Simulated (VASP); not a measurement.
OSZICAR of a VASP run on WN (space group Fm-3m):

File OSZICAR:
```
       N       E                     dE             d eps       ncg     rms          rms(c)
DAV:   1     0.109709891880E+03    0.10971E+03   -0.88508E+03   528   0.139E+03
DAV:   2    -0.205949290601E+02   -0.13030E+03   -0.12780E+03   590   0.373E+02
DAV:   3    -0.243084883181E+02   -0.37136E+01   -0.36890E+01   600   0.623E+01
DAV:   4    -0.243461131595E+02   -0.37625E-01   -0.37390E-01   620   0.561E+00
DAV:   5    -0.243462840784E+02   -0.17092E-03   -0.17092E-03   593   0.431E-01    0.416E+01
DAV:   6    -0.217859688291E+02    0.25603E+01   -0.11398E+01   605   0.338E+01    0.165E+01
DAV:   7    -0.217104510881E+02    0.75518E-01   -0.30906E-01   530   0.572E+00    0.101E+01
DAV:   8    -0.216831237416E+02    0.27327E-01   -0.56184E-02   625   0.223E+00    0.114E+00
DAV:   9    -0.216812570206E+02    0.18667E-02   -0.56196E-03   565   0.565E-01    0.151E-01
DAV:  10    -0.216811993584E+02    0.57662E-04   -0.27503E-04   585   0.237E-01    0.105E-01
DAV:  11    -0.216811913693E+02    0.79891E-05   -0.10227E-04   600   0.797E-02    0.351E-02
DAV:  12    -0.216811885967E+02    0.27727E-05   -0.14669E-05   550   0.315E-02    0.811E-03
DAV:  13    -0.216811885133E+02    0.83346E-07   -0.25912E-07   280   0.513E-03
   1 F= -.21681189E+02 E0= -.21652911E+02  d E =-.565545E-01
```

Q: Which electronic solver shows in the log?

A: It is blocked Davidson (ALGO = Normal, or the opening steps of other solvers). The INCAR had ALGO = Normal.

Q: Can the final energy be trusted as converged?

A: The run converged. It stopped with EDIFF = 1E-6, NELM = 100 (PBEsol GGA, plane waves, VASP's PBE PAW potentials (set 64)).

The structure comes from a measured WN entry (Fm-3m) of the Crystallography Open Database, whose conditions weren't checked. The cell was not relaxed at this level and is strongly compressed there (computed pressure about 65 GPa), so the energy is not that of equilibrium rocksalt WN. The k-mesh is coarse (spacing up to 0.38 per Å, 2π included), so the numbers may not be converged in it. The run is one of a series of settings (GGA = PS, POTCAR N W_sv (PBE.64 set) against the base run), some of them coarse on purpose. The electron count is odd and the run is not spin-polarised, which forces a metal. VASP warned that the highest band is occupied, so more bands are needed.
